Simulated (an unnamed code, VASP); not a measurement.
## RbGeN in VASP and in the unnamed code

File INCAR:

```
SYSTEM = RbGeN
  PREC = Accurate
  ENCUT = 520
  EDIFF = 1E-7
  ISMEAR = 0
  SIGMA = 0.1
  LREAL = .False.
  LASPH = .True.
  NELM = 100
  ALGO = Normal
  ISIF = 2
  LWAVE = .False.
  LCHARG = .False.
  GGA = PE
  NBANDS = 21
```

The input KPOINTS:

```
Automatic mesh
0
Gamma
  4 4 4
  0 0 0
```

File POSCAR:

```
RbGeN
1.0
    3.3111261200     -2.8212770600      0.0000000000
    3.3111261200      2.8212770600      0.0000000000
   -1.1384445100      0.0000000000      4.1833495000
Rb Ge N
1 1 1
Direct
    0.0000000000      0.0000000000      0.0000000000
    0.5000000000      0.5000000000      0.0000000000
    0.5000000000      0.5000000000      0.5000000000
```

Input for the unnamed code:

```yaml
crystal:
  lattice:
    - [3.31112612, -2.82127706, 0.0]
    - [3.31112612, 2.82127706, 0.0]
    - [-1.13844451, 0.0, 4.1833495]
  atoms:
    - { symbol: Rb, position: [0.0, 0.0, 0.0] }
    - { symbol: Ge, position: [0.5, 0.5, 0.0] }
    - { symbol: "N", position: [0.5, 0.5, 0.5] }
basis:
  ecutwfc: 420
kpoints:
  mp_grid: { grid: [4, 4, 4] }
hamiltonian:
  xc: pbe
scf:
  occupations: { method: gaussian, width: 0.1 }
  lower_state_search: "off"
output:
  forces: true
  stress: true
  eigenvalues: true
```

Alike in both runs: task single point; functional PBE; k mesh 4 × 4 × 4; occupations gaussian, width 0.1 eV; no spin polarisation.

|  | VASP | unnamed code |
| --- | --- | --- |
| version | VASP 6.6.1 | unnamed code |
| potentials or method | VASP PAW PBE potentials, release 64 (Rb_sv, Ge_d, N) | scalar-relativistic, plane waves, PAW |
| plane-wave cutoff (eV) | 520 | 420 |
| valence electrons in the cell | 28 | 28 |

|  | VASP | unnamed code | unnamed code less VASP |
| --- | --- | --- | --- |
| gap on the k mesh at the Fermi level (eV) | none | none | - |
| pressure (GPa) | -0.3 | -0.4 | -0.07 |
| largest component of the traceless stress (GPa) | 20.44 | 20.46 | +0.023 |

A gap of «none» marks a metal or a gap that the smearing closes.

Caveats: the k mesh is coarse (spacing up to 0.38 Å⁻¹), so the values aren't converged.

Time and hardware:

- unnamed code: 2 s of wall time on 1 thread of an Arm Neoverse V2, started by `dft run input.yaml --threads 1 --pin off --max-ram 2560MiB --backend cpu --events-out ev --progress --plain --runs-dir out`.

Each time is that of a single run on a host shared with other jobs, which can slow it. A time includes anything else that the run computed. The unnamed code was a development build.
